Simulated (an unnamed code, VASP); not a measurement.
# MoS2: VASP beside the unnamed code

Aim: how closely do two programs agree when they are given the same cell, functional and k mesh? Of the first pair: The structure shown is the start of the unnamed-code relaxation below; VASP solves that cell, so the two are compared at the walk's first step.

Program: the unnamed code. Level of theory: plane waves, with VASP 6.6.1 beside it; PBEsol. Results are calculated unless marked as measured.

### Step 1. The structure

The cell holds 3 atoms: 1 Mo and 2 S. Its edges and angles: a = 3.112 Å, b = 3.229 Å, c = 29.504 Å, α = 90.0°, β = 90.0°, γ = 118.8°. Vacuum lies along c.

### Step 2. The unnamed code: relaxation, PBEsol

The unnamed code runs on its PAW soft_1 files.

The two programs are compared at the cell with which this relaxation starts, whose forces are those of its first step.

The input, input.yaml:

```yaml
crystal:
  lattice:
    - [3.112039593, 0.0, 0.0]
    - [-1.5560197965, 2.8298606126, 0.0]
    - [0.0, 0.0, 29.504]
  atoms:
    - { symbol: Mo, position: [0.0, 0.0, 0.3389370933] }
    - { symbol: S, position: [0.328841057, 0.657682114, 0.3921741988] }
    - { symbol: S, position: [0.671158943, 0.342317886, 0.2856999878] }
  periodic: [true, true, false]
kpoints:
  mp_grid: { grid: [15, 15, 1] }
hamiltonian:
  xc: pbesol
  pseudopotentials: { kind: paw, paw: { folder: soft_1 }, xc_functional: pbe }
scf:
  occupations: { method: methfessel_paxton, width: 0.2 }
output:
  forces: true
  stress: true
  eigenvalues: true
relax:
  adjacent_minimum: "off"
  f_tol: 0.001
  max_steps: 60
```

Command:

```sh
$ dft run input.yaml --threads 4 --pin off --max-ram 16384MiB --backend cpu --events-out ev --progress --plain --runs-dir out
```

Numbers of over 12 decimals in the logs are rounded to 6 here.

Log:

```text
Warning: output.stress: scf.convergence.dr2_threshold = 1e-9 eV (the default of a walk held to its f_tol) is looser than the 3e-10 eV advised for a printed stress (1e-10 eV for each atom of the cell: 3). What an SCF threshold leaves in a stress goes as its square root, and in the free energy as the threshold itself, and one threshold admits the most on a small cell: [figures from the program's tests cut] Every solve  [...]
Engine: dft, aarch64-unknown-linux-gnu
Pseudopotentials: kind: paw
Pseudopotential: Mo, paw, valence charge 14, recommended cutoff 420 eV (normal), soft_1/Mo.paw
Pseudopotential: S, paw, valence charge 6, recommended cutoff 420 eV (normal), soft_1/S.paw
Functional definition: PBEsol
  exchange = pbesol_x
  correlation = pbesol_c
Crystal: 3 atoms, lattice volume = 259.831 Å³
Basis set: ecut = 420 eV, 5107 PW (Γ), exchange–correlation on 48×48×400 points (8 copies of the dense FFT grid, shifted against one another)
Bands: 17, of which v1, the nominal top of the filled ones, is band 13 counted from 1 (12 counted from 0)
Symmetry: 4 space group operations
Space group: C2/m (ITA 12), of the structure as read, at distance tolerance 6.4e-5 Å
k-points: 64 of 225
Non-local potential: Mo, projectors of the file, l = 0: 3, l = 1: 2, l = 2: 2, l = 3: 1
Non-local potential: S, projectors of the file, l = 0: 2, l = 1: 2, l = 2: 1
PAW form: soft (Blöchl's): semilocal exchange-correlation on the pseudo side does not see the compensation charge
PAW frozen core: Mo, regenerated for the run's functional, and the local potential with it (the file was generated under x = pbe(κ = 0.804, μ = 0.219515), c = pbe(β = 0.066725))
PAW frozen core: S, regenerated for the run's functional, and the local potential with it (the file was generated under x = pbe(κ = 0.804, μ = 0.219515), c = pbe(β = 0.066725))
PAW one-centre angular grid: Mo, 590 points (default); XC on 64 Gauss nodes
PAW one-centre angular grid: S, 110 points (default); XC on 64 Gauss nodes
Initial density: superposition of atomic densities (neutral atoms: chi_scale 0, normalization atom)
Initial wavefunctions: pseudopotential atomic-orbital guess
Functional: x = pbesol(κ = 0.804, μ = 0.123457), c = pbesol(β = 0.046)
SCF iter   1: F=—  HF=-6670.872268 eV  |F-HF|=—  |Δ(HF+E_count)|=         —  Δρ=4.13e-2  dr2=7.36e0  ethr=3.10e-3  ⟨swp⟩=15.8  Hψ=11632  notcnv=0
preconditioner: auto → LDOS  [metal: Δε(μ)=0.004 eV  Ē_g=8.733 eV  σ=0.200 eV  W_gap=0.02  n_scr=16 (ndim 8)  ℏωp=9.8 eV  f_vac=0.755  D(μ)=1.28/eV (n_scr^D=8)  β→1.0]
SCF iter   2: F=—  HF=-6669.741312 eV  |F-HF|=—  |Δ(HF+E_count)|=    1.13e0  S|Δr|=    0.00e0  Δρ=2.72e-2  dr2=2.37e0  ethr=3.10e-3  ⟨swp⟩=4.6  Hψ=3886  notcnv=0
SCF iter   3: F=—  HF=-6669.286340 eV  |F-HF|=—  |Δ(HF+E_count)|=   4.55e-1  S|Δr|=    0.00e0  Δρ=6.03e-3  dr2=1.58e-1  ethr=3.10e-3  ⟨swp⟩=3.2  Hψ=3172  notcnv=0
SCF iter   4: F=—  HF=-6669.262524 eV  |F-HF|=—  |Δ(HF+E_count)|=   2.38e-2  S|Δr|=    0.00e0  Δρ=8.22e-4  dr2=2.19e-3  ethr=6.08e-4  ⟨swp⟩=3.1  Hψ=2240  notcnv=0
SCF iter   5: F=—  HF=-6669.261982 eV  |F-HF|=—  |Δ(HF+E_count)|=   5.41e-4  S|Δr|=    0.00e0  Δρ=2.35e-4  dr2=7.27e-5  ethr=8.41e-6  ⟨swp⟩=4.1  Hψ=2914  notcnv=0
SCF iter   6: F=—  HF=-6669.261910 eV  |F-HF|=—  |Δ(HF+E_count)|=   7.21e-5  S|Δr|=    0.00e0  Δρ=6.03e-5  dr2=4.39e-6  ethr=2.80e-7  ⟨swp⟩=3.9  Hψ=2860  notcnv=0
SCF iter   7: F=—  HF=-6669.261921 eV  |F-HF|=—  |Δ(HF+E_count)|=   1.07e-5  S|Δr|=    0.00e0  Δρ=1.01e-5  dr2=1.64e-7  ethr=1.69e-8  ⟨swp⟩=3.0  Hψ=2169  notcnv=0
SCF iter   8: F=-6669.261921 eV  HF=-6669.261921 eV  |F-HF|=1.02e-8  |Δ(HF+E_count)|=   6.13e-7  S|Δr|=    0.00e0  Δρ=1.40e-6  dr2=5.48e-9  ethr=3.85e-10  ⟨swp⟩=14.2  Hψ=8328  notcnv=0
SCF 1 converged in 8 iterations: F = -6669.261921 eV  dr2 = 5.48e-9
  greatest PAW one-centre occupation: 0.999 electrons in one spin orbital (limit 2), on the Mo atom at site 0 (counted from 0), in its partial waves of l = 0
relax step   1: F+E_penalty+E_count = -6669.26192145 eV  Δ(F+E_penalty+E_count) = +0.000e0 eV  max|allowed force component| = 1.266e-1 eV/Å  Δτ_max = 0.0000 Å  (8 SCF iters, dr2 threshold 1.00e-7 eV, accepted)
[...]
relax step   2: F+E_penalty+E_count = -6669.26319115 eV  Δ(F+E_penalty+E_count) = -1.270e-3 eV  max|allowed force component| = 3.211e-2 eV/Å  Δτ_max = 0.0120 Å  (4 SCF iters, dr2 threshold 1.00e-6 eV, accepted)
[...]
relax step   3: F+E_penalty+E_count = -6669.26326047 eV  Δ(F+E_penalty+E_count) = -6.932e-5 eV  max|allowed force component| = 2.894e-3 eV/Å  Δτ_max = 0.0020 Å  (4 SCF iters, dr2 threshold 6.45e-8 eV, accepted)
[...]
relax step   4: F+E_penalty+E_count = -6669.26326163 eV  Δ(F+E_penalty+E_count) = -1.157e-6 eV  max|allowed force component| = 3.969e-4 eV/Å  Δτ_max = 0.0004 Å  (4 SCF iters, accepted)
SCF converged after 4 iterations
Stability not checked: this state was not tested for a lower state beside it, because cold or Methfessel-Paxton smearing, or corrected tetrahedra, fill the levels in a way that the test cannot read (fill_not_monotonic; see scf.lower_state_search)
Free energy (F): -6669.263262 eV
Harris-Foulkes:  -6669.263262 eV  (|F-HF|=1.61e-9)
Internal energy: -6669.263246 eV  (E = F + TS)
E sigma→0 (E₀):  -6669.263258 eV
Entropy (-TS):   -0.000015 eV (-0.005 meV/atom)
Fermi energy:    -5.102294 eV
Step filling:    the computed levels leave a gap of 0.0075 eV = 0.0 smearing widths at the electron count; against every level under it full and every level over it empty, smearing changes F+E_penalty+E_count by -0.707 meV and its σ→0 estimate by -0.703 meV
--- Per-component energies (eV) ---
  E_band       = -577.239427
  E_kinetic    = 632.742018
  E_local      = -43100.614818  (includes V_loc(G=0)·N_el)
  E_nonlocal   = 219.295381
  E_hartree    = 21117.423136
  E_xc         = -350.764166
  E_vxc        = -383.742498  (∫ρ·V_xc dr)
  E_paw        = -4338.578064  (= ΣΔE_a)
  E_vpaw       = -179.766035  (= ΣTr[D̂ρ^β])
  E_aug_tail   = 0.000043  (compensation charges beyond the density's cutoff)
  E_ewald      = 19150.900025
  E_core_change = 0.333199  (= ΣΔE_core)
  E_smearing   = -0.000015  (= −TS)
  E_closure    = 0.000000  (closes the sum)
  Σ components = -6669.263262   (vs F -6669.263262, Δ=0.00e0)
--- Forces (eV/Å), atoms counted from 1 ---
  atom   1  Mo     0.00000000     0.00000000     0.00000000
  atom   2  S      0.00000000     0.00039688    -0.00020954
  atom   3  S      0.00000000    -0.00039688     0.00020954
  max |Σ_I F_I| component: 2.71e-20 eV/Å
--- 2D stress c σ (N/m, compression-positive) ---
        0.579877       0.000000       0.000000
        0.000000      -4.155881       0.000000
        0.000000       0.000000       0.000000
  P = ½ c Tr σ = -1.7880 N/m
--- Band table (eV; the first three rows and the last of 64) ---
  k-point 0: bands = [... 9 lower, -8.0649, -6.3850, -5.9783, -5.8705, -5.5772, -5.1767, -1.9292, -1.7812]
  k-point 1: bands = [... 9 lower, -7.8758, -6.7829, -6.1561, -6.1392, -5.2639, -4.9084, -2.1894, -1.8219]
  k-point 2: bands = [... 9 lower, -7.8677, -7.4035, -6.5277, -6.2968, -4.9287, -4.5260, -2.6486, -1.8990]
  k-point 63: bands = [... 9 lower, -9.2338, -8.9763, -8.0125, -5.5002, -4.9687, -3.2718, -2.9796, -0.9829]
--- Relaxed structure (4 steps of the walk, 4 accepted, 0 SCFs on fresh bases) ---
  F+E_penalty+E_count = -6669.26326163 eV   max|allowed force component| = 3.969e-4 eV/Å
  cell:  # Å, volume = 259.8311 Å³
    - [3.112039593, 0.0, 0.0]
    - [-1.5560197965, 2.8298606126, 0.0]
    - [0.0, 0.0, 29.504]
  atoms:
    - { symbol: Mo, position: [0, -1.021677810002916e-19, 0.338937] }
    - { symbol: S, position: [0.327820, 0.655639, 0.391882] }
    - { symbol: S, position: [0.672180, 0.344361, 0.285992] }
```

Run time: 14 s. Hardware: 4 threads of Arm Neoverse V2, shared host; peak memory 0.66 GiB.

In the SCF lines HF is the Harris–Foulkes energy and dr2 the Hartree energy of the density residual, in eV; the loop may stop once dr2 is under the threshold and the program's other checks hold. Hψ counts applications of the Hamiltonian.

### Step 3. VASP: single point, PBEsol, start cell, pair 1

The same cell, functional, mesh and smearing now go to VASP, with its own data sets.

Lines of VASP's logs that name or quote its potential files are left out.

The input, INCAR:

```
SYSTEM = MoS2
PREC = Accurate
ENCUT = 400
EDIFF = 1E-06
NELM = 120
ISMEAR = 1
SIGMA = 0.2
LREAL = .FALSE.
ALGO = Normal
GGA = PS
NBANDS = 19
LASPH = .TRUE.
LORBIT = 11
LWAVE = .FALSE.
LCHARG = .FALSE.
ISIF = 2
LDIPOL = .TRUE.
IDIPOL = 3
DIPOL = 0.5 0.5 0.339
LVHAR = .TRUE.
GGA_COMPAT = .FALSE.
NELMDL = -8
```

The input, POSCAR:

```
MoS2
1.0
    3.1120395930      0.0000000000      0.0000000000
   -1.5560197965      2.8298606126      0.0000000000
    0.0000000000      0.0000000000     29.5040000000
Mo S
1 2
Direct
    0.0000000000      0.0000000000      0.3389370933
    0.3288410740      0.6576821480      0.3921742137
    0.6711589260      0.3423178519      0.2856999729
```

The input, KPOINTS:

```
Automatic mesh
0
Gamma
15 15 1
0 0 0
```

PAW data sets: Mo_sv and S (PBE family, release 64).

Command:

```sh
$ mpirun -np 1 vasp_std
```

Log:

```text
[banner, memory and clock lines left out]
running    1 mpi-ranks, on    1 nodes
 distrk:  each k-point on    1 cores,    1 groups
 distr:  one band on    1 cores,    1 groups

 POSCAR found type information on POSCAR MoS
 POSCAR found :  2 types and       3 ions
|                                                                             |
|               ----> ADVICE to this user running VASP <----                  |
|                                                                             |
|     You enforced a specific xc type in the INCAR file but a different       |
|     [... a line on the potential file left out ...]
|     I HOPE YOU KNOW WHAT YOU ARE DOING!                                     |
|                                                                             |

 LDA part: xc-table for (Slater+PW92), standard interpolation
 POSCAR, INCAR and KPOINTS ok, starting setup
 FFT: planning ... GRIDC
 FFT: planning ... GRID_SOFT
 FFT: planning ... GRID
 WAVECAR not read
 entering main loop
       N       E                     dE             d eps       ncg     rms          rms(c)
DAV:   1     0.132467236005E+03    0.13247E+03   -0.11835E+04  3456   0.839E+02
DAV:   2    -0.121854360802E+02   -0.14465E+03   -0.14177E+03  3414   0.200E+02
DAV:   3    -0.239877795083E+02   -0.11802E+02   -0.11715E+02  3347   0.527E+01
DAV:   4    -0.241431542697E+02   -0.15537E+00   -0.15355E+00  3272   0.661E+00
DAV:   5    -0.241465548018E+02   -0.34005E-02   -0.33946E-02  3264   0.935E-01
DAV:   6    -0.241466749651E+02   -0.12016E-03   -0.12016E-03  3305   0.162E-01
DAV:   7    -0.241466804272E+02   -0.54621E-05   -0.54622E-05  3326   0.308E-02
DAV:   8    -0.241466807079E+02   -0.28071E-06   -0.28079E-06  3164   0.655E-03    0.236E+01
DAV:   9    -0.231262264454E+02    0.10205E+01   -0.15847E+01  2513   0.221E+01    0.936E+00
DAV:  10    -0.229888198874E+02    0.13741E+00   -0.11729E+01  2564   0.175E+01    0.679E+00
DAV:  11    -0.225118249562E+02    0.47699E+00   -0.24406E+00  2560   0.844E+00    0.168E+00
DAV:  12    -0.225183793384E+02   -0.65544E-02   -0.10041E-01  3000   0.181E+00    0.989E-01
DAV:  13    -0.225097404528E+02    0.86389E-02   -0.55011E-02  2696   0.130E+00    0.166E-01
DAV:  14    -0.225094405796E+02    0.29987E-03   -0.18284E-03  2844   0.262E-01    0.778E-02
[...]
DAV:  20    -0.225096207552E+02   -0.37706E-04   -0.20204E-06  2572   0.654E-03    0.412E-03
DAV:  21    -0.225096500843E+02   -0.29329E-04   -0.33466E-06  2520   0.816E-03    0.264E-03
DAV:  22    -0.225096584012E+02   -0.83169E-05   -0.18865E-07  2082   0.211E-03    0.135E-03
DAV:  23    -0.225096709259E+02   -0.12525E-04   -0.38229E-07  2181   0.163E-03    0.390E-04
DAV:  24    -0.225096764760E+02   -0.55501E-05   -0.18595E-07  2124   0.170E-03    0.576E-04
DAV:  25    -0.225096785951E+02   -0.21191E-05   -0.46012E-08  1992   0.862E-04    0.326E-04
DAV:  26    -0.225096797777E+02   -0.11826E-05   -0.22265E-08  1898   0.450E-04    0.101E-04
DAV:  27    -0.225096800164E+02   -0.23874E-06   -0.27076E-09  1678   0.219E-04
   1 F= -.22509680E+02 E0= -.22509562E+02  d E =-.354824E-03
```

[end of part 1 of 2]

[Lines on the potential files, build, host, timing and source positions are cut from VASP's logs without a mark.]

[Logs are printed without paths, hosts, clocks, repeated set-up lines and the standing remarks that a program may print on its own settings, such as how far it seeks lower states.]

[Hosts, paths, dates, database ids (printed as entryN), source tags and the programs' standing remarks are cut or masked in the printed files.]

[VASP runs that did not converge can be left out without a line of their own.]
